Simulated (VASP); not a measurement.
A convergence study with VASP on ZnS (zinc blende): one setting is varied, all else stays as given below, so the limit is that of these other settings. The cell's lengths are 1 % over those of the tabulated start and one atom is moved, so it is off equilibrium.

```
CELL_PARAMETERS angstrom
      0.00000     2.73205     2.73205
      2.73205     0.00000     2.73205
      2.73205     2.73205     0.00000
ATOMIC_POSITIONS crystal
  Zn 0.00000 0.00000 0.00000
  S  0.23891 0.26109 0.26109
```

Level of theory: LDA (Ceperley-Alder, Perdew-Zunger), VASP's LDA PAW potentials (set 64) (plane waves; VASP 6.6.1). The tightest run used: 1000 eV cut-off, 9×9×9 Γ-centred mesh, Gaussian smearing of 0.050 eV, potentials Zn S.

Gaps are read on the run's mesh, which can miss a band edge.

Question: The settings run are ENCUT = 150; ENCUT = 250; ENCUT = 350; ENCUT = 450; ENCUT = 550; ENCUT = 600; ENCUT = 650; ENCUT = 700; ENCUT = 750; ENCUT = 800; ENCUT = 850; ENCUT = 1000. From which on does the stress (every component) stay within 0.05 GPa of the tightest run?

Answer: From ENCUT = 550 on: it is off by 0.02 there and by no more than 0.02 in any finer run, while ENCUT = 450 is off by 0.10.
| setting | E (eV/atom) | pressure (GPa) | gap on the mesh (eV) | plane waves | difference judged (GPa) |
|---|---|---|---|---|---|
| ENCUT = 150 | -0.5386 | -238.02 | 1.512 | 178 | 231.77 |
| ENCUT = 250 | -4.0470 | -10.69 | 1.685 | 375 | 4.44 |
| ENCUT = 350 | -4.0611 | -6.47 | 1.690 | 620 | 0.22 |
| ENCUT = 450 | -4.0615 | -6.35 | 1.693 | 903 | 0.10 |
| ENCUT = 550 | -4.0618 | -6.27 | 1.694 | 1243 | 0.02 |
| ENCUT = 600 | -4.0619 | -6.27 | 1.694 | 1372 | 0.02 |
| ENCUT = 650 | -4.0619 | -6.27 | 1.694 | 1550 | 0.02 |
| ENCUT = 700 | -4.0619 | -6.25 | 1.694 | 1739 | 0.00 |
| ENCUT = 750 | -4.0619 | -6.25 | 1.694 | 1932 | 0.00 |
| ENCUT = 800 | -4.0619 | -6.25 | 1.694 | 2122 | 0.00 |
| ENCUT = 850 | -4.0619 | -6.25 | 1.694 | 2306 | 0.00 |
| ENCUT = 1000 | -4.0619 | -6.25 | 1.694 | 2943 | 0.00 |

The compound is ZnS in the zinc blende structure. The cell was not relaxed at this level, atoms are displaced from their ideal sites.
